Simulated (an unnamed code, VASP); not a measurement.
# Cross-check of Ti2NO2 between VASP and the unnamed code, part 3 of 3

Wanted: the spread between two codes on one cell, functional and k mesh. The cell is taken from a series of runs on this material, whose earlier steps may have relaxed, scaled, displaced or heated it; both programs get it as it stands.

VASP 6.6.1 and the unnamed code.

So far: Set-up; VASP: zone-centre phonons, PBEsol.

### Step 3. The unnamed code: zone-centre phonons, PBEsol

Level of this step: the unnamed code beside VASP: Kohn-Sham DFT, plane waves, PBEsol (unnamed code).

The unnamed code runs on its PAW soft_1 files.

The same cell, functional, mesh and smearing now go to the unnamed code, which takes its cutoff from its data sets.

input.yaml reads:

```yaml
crystal:
  lattice:
    - [2.9686300369, -0.0091251012, 0.0]
    - [-1.492217588, 2.5845966783, 0.0]
    - [0.0, 0.0, 32.6]
  atoms:
    - { symbol: "N", position: [0.0, 0.0, 0.3067484663] }
    - { symbol: Ti, position: [0.3626862491, 0.6813431245, 0.3452570656] }
    - { symbol: Ti, position: [0.6373137509, 0.3186568755, 0.268239867] }
    - { symbol: O, position: [0.6540631443, 0.3270315721, 0.373819457] }
    - { symbol: O, position: [0.3459368557, 0.6729684279, 0.2396774756] }
  periodic: [true, true, false]
kpoints:
  mp_grid: { grid: [14, 14, 1] }
hamiltonian:
  xc: pbesol
  pseudopotentials: { kind: paw, paw: { folder: soft_1 }, xc_functional: pbe }
scf:
  occupations: { method: methfessel_paxton, width: 0.2 }
output:
  eigenvalues: true
phonons:
  method: dfpt
```

Launch:

```
> dft run input.yaml --threads 4 --pin off --max-ram 16384MiB --backend cpu --events-out ev --progress --plain --runs-dir out
```

Numbers of over 12 decimals in the logs are rounded to 6 here.

Output:

```text
Warning: crystal.symmetry: narrowed to the stabiliser of the run's FFT grids — unitary ops 4 → 2. A phonons.method: dfpt run fills in the rows of the dynamical matrix that it does not solve by its symmetry operations, which is exact only for operations that map its FFT grids onto themselves: filled in by any other, the frequencies could depend on the order in which like atoms are typed, or, by more than the grids' own error, on where the crystal sits among the grids' points. Excluded: 2 operations. The run can therefore solve more perturbations, solve them on more k-points, or both, and cost more. [rest of the remark cut]
Engine: dft, aarch64-unknown-linux-gnu
Pseudopotentials: kind: paw
Pseudopotential: N, paw, valence charge 5, recommended cutoff 420 eV (normal), soft_1/N.paw
Pseudopotential: Ti, paw, valence charge 12, recommended cutoff 420 eV (normal), soft_1/Ti.paw
Pseudopotential: O, paw, valence charge 6, recommended cutoff 420 eV (normal), soft_1/O.paw
Functional definition: PBEsol
  exchange = pbesol_x
  correlation = pbesol_c
Crystal: 5 atoms, lattice volume = 249.686 Å³
Basis set: ecut = 420 eV, 4753 PW (Γ), exchange–correlation on 40×40×450 points (8 copies of the dense FFT grid, shifted against one another)
Bands: 26, of which v1, the nominal top of the filled ones, is band 21 counted from 1 (20 counted from 0)
Symmetry: 4 space group operations
k-points: 100 of 196 (irreducible under 1 space group operation, time reversal used)
Non-local potential: N, projectors of the file, l = 0: 2, l = 1: 2, l = 2: 1
Non-local potential: Ti, projectors of the file, l = 0: 3, l = 1: 2, l = 2: 3, l = 3: 1
Non-local potential: O, projectors of the file, l = 0: 2, l = 1: 2, l = 2: 1
PAW form: soft (Blöchl's): semilocal exchange-correlation on the pseudo side does not see the compensation charge
PAW frozen core: N, regenerated for the run's functional, and the local potential with it (the file was generated under x = pbe(κ = 0.804, μ = 0.219515), c = pbe(β = 0.066725))
PAW frozen core: Ti, regenerated for the run's functional, and the local potential with it (the file was generated under x = pbe(κ = 0.804, μ = 0.219515), c = pbe(β = 0.066725))
PAW frozen core: O, regenerated for the run's functional, and the local potential with it (the file was generated under x = pbe(κ = 0.804, μ = 0.219515), c = pbe(β = 0.066725))
PAW one-centre angular grid: N, 110 points (default); XC on 64 Gauss nodes
PAW one-centre angular grid: Ti, 590 points (default); XC on 64 Gauss nodes
PAW one-centre angular grid: O, 110 points (default); XC on 64 Gauss nodes
Initial density: superposition of atomic densities (neutral atoms: chi_scale 0, normalization atom)
Initial wavefunctions: pseudopotential atomic-orbital guess
Functional: x = pbesol(κ = 0.804, μ = 0.123457), c = pbesol(β = 0.046)
SCF iter   1: F=—  HF=-6461.488809 eV  |F-HF|=—  |Δ(HF+E_count)|=         —  Δρ=9.45e-2  dr2=2.46e1  ethr=3.10e-3  ⟨swp⟩=9.7  Hψ=18203  notcnv=0
preconditioner: auto → LDOS  [metal: Δε(μ)=0.043 eV  Ē_g=11.896 eV  σ=0.200 eV  W_gap=0.18  n_scr=20 (ndim 8)  ℏωp=11.7 eV  f_vac=0.760  D(μ)=1.37/eV (n_scr^D=10)  β→1.0]
SCF iter   2: F=—  HF=-6463.663899 eV  |F-HF|=—  |Δ(HF+E_count)|=    2.18e0  S|Δr|=    0.00e0  Δρ=1.47e-1  dr2=5.35e1  ethr=3.10e-3  ⟨swp⟩=7.0  Hψ=9630  notcnv=0  defer=78
SCF iter   3: F=—  HF=-6455.798054 eV  |F-HF|=—  |Δ(HF+E_count)|=    7.87e0  S|Δr|=    0.00e0  Δρ=3.03e-2  dr2=1.49e0  ethr=3.10e-3  ⟨swp⟩=5.2  Hψ=8684  notcnv=0
SCF iter   4: F=—  HF=-6455.470659 eV  |F-HF|=—  |Δ(HF+E_count)|=   3.27e-1  S|Δr|=    0.00e0  Δρ=5.09e-3  dr2=5.46e-2  ethr=3.10e-3  ⟨swp⟩=2.9  Hψ=5723  notcnv=0  defer=32
SCF iter   5: F=—  HF=-6455.465076 eV  |F-HF|=—  |Δ(HF+E_count)|=   5.58e-3  S|Δr|=    0.00e0  Δρ=1.90e-3  dr2=8.07e-3  ethr=1.33e-4  ⟨swp⟩=3.3  Hψ=5552  notcnv=0  defer=32
SCF iter   6: F=—  HF=-6455.465112 eV  |F-HF|=—  |Δ(HF+E_count)|=   3.61e-5  S|Δr|=    0.00e0  Δρ=1.22e-3  dr2=4.21e-3  ethr=1.97e-5  ⟨swp⟩=3.0  Hψ=5017  notcnv=0  defer=32
SCF iter   7: F=—  HF=-6455.464481 eV  |F-HF|=—  |Δ(HF+E_count)|=   6.31e-4  S|Δr|=    0.00e0  Δρ=5.13e-4  dr2=7.96e-4  ethr=1.03e-5  ⟨swp⟩=2.8  Hψ=4213  notcnv=0  defer=32
SCF iter   8: F=—  HF=-6455.464364 eV  |F-HF|=—  |Δ(HF+E_count)|=   1.17e-4  S|Δr|=    0.00e0  Δρ=2.29e-4  dr2=1.70e-4  ethr=1.94e-6  ⟨swp⟩=2.8  Hψ=4896  notcnv=0  defer=32
SCF iter   9: F=—  HF=-6455.464329 eV  |F-HF|=—  |Δ(HF+E_count)|=   3.50e-5  S|Δr|=    0.00e0  Δρ=4.33e-5  dr2=4.55e-6  ethr=4.16e-7  ⟨swp⟩=3.1  Hψ=4784  notcnv=0  defer=32
SCF iter  10: F=—  HF=-6455.464311 eV  |F-HF|=—  |Δ(HF+E_count)|=   1.80e-5  S|Δr|=    0.00e0  Δρ=7.39e-6  dr2=1.58e-7  ethr=1.11e-8  ⟨swp⟩=3.5  Hψ=5973  notcnv=0  defer=32
SCF iter  11: F=—  HF=-6455.464309 eV  |F-HF|=—  |Δ(HF+E_count)|=   2.10e-6  S|Δr|=    0.00e0  Δρ=1.33e-6  dr2=4.28e-9  ethr=3.85e-10  ⟨swp⟩=3.7  Hψ=5713  notcnv=0  defer=36
SCF iter  12: F=—  HF=-6455.464309 eV  |F-HF|=—  |Δ(HF+E_count)|=   2.06e-8  S|Δr|=    0.00e0  Δρ=3.74e-7  dr2=2.75e-10  ethr=1.04e-11  ⟨swp⟩=3.3  Hψ=5823  notcnv=0  defer=36
SCF iter  13: F=—  HF=-6455.464309 eV  |F-HF|=—  |Δ(HF+E_count)|=  1.38e-10  S|Δr|=    0.00e0  Δρ=8.99e-8  dr2=1.34e-11  ethr=1.00e-12  ⟨swp⟩=3.5  Hψ=5189  notcnv=0  defer=36
SCF iter  14: F=-6455.464309 eV  HF=-6455.464309 eV  |F-HF|=4.27e-11  |Δ(HF+E_count)|=  7.91e-11  S|Δr|=    0.00e0  Δρ=2.76e-8  dr2=1.05e-12  ethr=1.00e-12  ⟨swp⟩=15.1  Hψ=21969  notcnv=0
SCF 1 converged in 14 iterations: F = -6455.464309 eV  dr2 = 1.05e-12
  greatest PAW one-centre occupation: 0.998 electrons in one spin orbital (limit 2), on the Ti atom at site 2 (counted from 0), in its partial waves of l = 0
DFPT response loops at Γ: preconditioner auto → none (partly filled bands, converged f_vac=0.778); β = 0.50; Broyden in place of MSR1
SCF converged after 14 iterations
Stability not checked: this state was not tested for a lower state beside it, because cold or Methfessel-Paxton smearing, or corrected tetrahedra, fill the levels in a way that the test cannot read (fill_not_monotonic; see scf.lower_state_search)
Free energy (F): -6455.464309 eV
Harris-Foulkes:  -6455.464309 eV  (|F-HF|=4.27e-11)
Internal energy: -6455.463302 eV  (E = F + TS)
E sigma→0 (E₀):  -6455.464057 eV
Entropy (-TS):   -0.001006 eV (-0.201 meV/atom)
Fermi energy:    -5.627362 eV
Step filling:    the computed levels leave a gap of 0.0042 eV = 0.0 smearing widths at the electron count; against every level under it full and every level over it empty, smearing changes F+E_penalty+E_count by +0.079 meV and its σ→0 estimate by +0.331 meV
--- Per-component energies (eV) ---
  E_band       = -1070.509141
  E_kinetic    = 1026.385809
  E_local      = -127987.212192  (includes V_loc(G=0)·N_el)
  E_nonlocal   = 260.607295
  E_hartree    = 63314.042103
  E_xc         = -433.200003
  E_vxc        = -549.608996  (∫ρ·V_xc dr)
  E_paw        = -2468.445909  (= ΣΔE_a)
  E_vpaw       = -448.767482  (= ΣTr[D̂ρ^β])
  E_aug_tail   = 0.002221  (compensation charges beyond the density's cutoff)
  E_ewald      = 59831.979931
  E_core_change = 0.377444  (= ΣΔE_core)
  E_smearing   = -0.001006  (= −TS)
  E_closure    = -0.000000  (closes the sum)
  Σ components = -6455.464309   (vs F -6455.464309, Δ=0.00e0)
--- Band table (eV; the first three rows and the last of 100) ---
  k-point 0: bands = [... 17 lower, -8.5070, -8.1056, -7.9637, -5.7603, -5.4256, -4.8409, -4.6032, -4.4353, ... 1 higher]
  k-point 1: bands = [... 17 lower, -8.4839, -8.3243, -8.2031, -5.6658, -5.3754, -4.8338, -4.4943, -4.3551, ... 1 higher]
  k-point 2: bands = [... 17 lower, -9.2419, -8.6656, -8.1790, -5.7643, -5.1178, -4.6690, -4.3616, -4.0899, ... 1 higher]
  k-point 99: bands = [... 17 lower, -10.0529, -9.1986, -9.0124, -6.1951, -4.5460, -4.0006, -3.9166, -3.6184, ... 1 higher]
--- Phonons (Γ-DFPT): 10 representative perturbations + reference, on 100 of 196 k-points (Σ response iterations 58) ---
  ASR residual: 4.522e-5 → 0.000e0 eV/Å²; symmetrization residual: 9.771e-6 eV/Å²
  The last average, over the group as it would stand without the narrowing to the FFT grids, took up to 2.913e-6 eV/Å² of the zone centre's force constants
  ASR residual per site (eV/Å²): 1.48e-5 4.35e-5 4.52e-5 2.14e-5 1.63e-5
  Γ frequencies (cm⁻¹): 0.00 0.00 0.00 84.76 156.96 286.22 302.62 359.00 370.23 377.08 485.62 531.70 592.04 603.95 659.30
  non-analytic LO–TO correction: not included (Born effective charges unavailable; polar crystals: no LO–TO splitting at Γ)
```

The job ended after 4.2 min (4 threads of Arm Neoverse V1, shared host; peak memory 2.4 GiB).

### Step 4. Side by side

Known differences besides the potentials themselves: the unnamed code cuts the interaction across the vacuum, VASP repeats the sheet without a dipole correction; the cutoff is 420 eV in the unnamed code and 600 eV in VASP; the unnamed code makes its cores anew for this functional, VASP keeps those of its PBE data sets. Total energies have different zeros and are not compared.

Both answers:

| quantity | unnamed code | VASP | difference |
| --- | --- | --- | --- |
| optical mode 1 (cm⁻¹) | 84.8 | 86.8 | -2.32 % |
| optical mode 2 (cm⁻¹) | 157.0 | 158.7 | -1.07 % |
| optical mode 3 (cm⁻¹) | 286.2 | 287.3 | -0.39 % |
| optical mode 4 (cm⁻¹) | 302.6 | 305.6 | -0.97 % |
| optical mode 5 (cm⁻¹) | 359.0 | 365.7 | -1.83 % |
| optical mode 6 (cm⁻¹) | 370.2 | 373.8 | -0.96 % |
| optical mode 7 (cm⁻¹) | 377.1 | 381.6 | -1.19 % |
| optical mode 8 (cm⁻¹) | 485.6 | 488.9 | -0.68 % |
| optical mode 9 (cm⁻¹) | 531.7 | 535.0 | -0.62 % |
| optical mode 10 (cm⁻¹) | 592.0 | 592.5 | -0.08 % |
| optical mode 11 (cm⁻¹) | 604.0 | 610.3 | -1.04 % |
| optical mode 12 (cm⁻¹) | 659.3 | 662.2 | -0.43 % |

Modes are paired by rising frequency, not by their patterns, so a pair may set unlike modes beside each other; they are those without the splitting of longitudinal modes. Where the cell holds vacuum, a pressure given here is an average over it and none of the material.

### Step 5. What came out

```
r.m.s. difference of the optical zone-centre modes, each program's sorted by frequency (zone-centre phonons, PBEsol) : 3.7 cm⁻¹
difference in optical mode 1 (zone-centre phonons, PBEsol)                                                           : -2.3 %
```

In words: The r.m.s. difference of the optical zone-centre modes, each program's sorted by frequency is 3.7 cm⁻¹ (zone-centre phonons, PBEsol). Among the rows given in per cent, the largest difference of the zone-centre phonons, PBEsol pair is in optical mode 1, -2.3 %. Such differences can come from data sets, numerical settings and the points named under the comparisons, not from the functional's error against experiment.

[Lines on the potential files, build, host, timing and source positions are cut from VASP's logs without a mark.]

[Logs are printed without paths, hosts, clocks, repeated set-up lines and the standing remarks that a program may print on its own settings, such as how far it seeks lower states.]

[Hosts, paths, dates, database ids (printed as entryN), source tags and the programs' standing remarks are cut or masked in the printed files.]

[VASP runs that did not converge can be left out without a line of their own.]
